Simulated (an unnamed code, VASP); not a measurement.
**Two plane-wave programs on SiCCl2**

```xyz
4
Lattice="3.2496 0.0000 0.0000 -1.6248 2.8143 0.0000 0.0000 0.0000 32.0000" Properties=species:S:1:pos:R:3 pbc="T T T"
C     0.0000    1.8762   16.2387
Si    1.6248    0.9381   15.6913
Cl    0.0000    1.8762   18.0697
Cl    1.6248    0.9381   13.6502
```

The cell was built by a generator and needn't be a form met in nature.

Alike in both runs: functional PBE; dispersion D3(BJ); k mesh 9 × 9 × 1; occupations gaussian, width 0.1 eV; no spin polarisation.

The unnamed code relaxed the structure, and its values are those at the end. VASP's run is a single point on that final structure, the one shown.

```csv
,VASP,unnamed code
version,VASP 6.6.1,unnamed code
potentials or method,"VASP PAW PBE potentials, release 64 (C, Si, Cl)","scalar-relativistic, plane waves, PAW"
plane-wave cutoff (eV),520,420
valence electrons in the cell,22,22
```

|  | VASP | unnamed code | unnamed code less VASP |
| --- | --- | --- | --- |
| gap on the k mesh at the Fermi level (eV) | 2.26 | 2.24 | -0.021 |
| least direct gap on the mesh (eV) | 2.26 | 2.24 | -0.021 |
| rms of the force components (eV/Å) | 0.040 | 0.002 | -0.0386 |

As with any semilocal functional, this PBE gap is likely too small.

Time and hardware:

- unnamed code: 80 s of wall time on 1 thread of an Intel Xeon Platinum 8375C (Ice Lake), started by `dft run input.yaml --threads 1 --pin off --max-ram 3072MiB --backend cpu --events-out ev --progress --plain --runs-dir out`.

Each run was timed once on a shared host, so it is rough. The unnamed code's time covers its whole relaxation, of 8 steps. The unnamed code was a development build. These times show the scale of the cost.
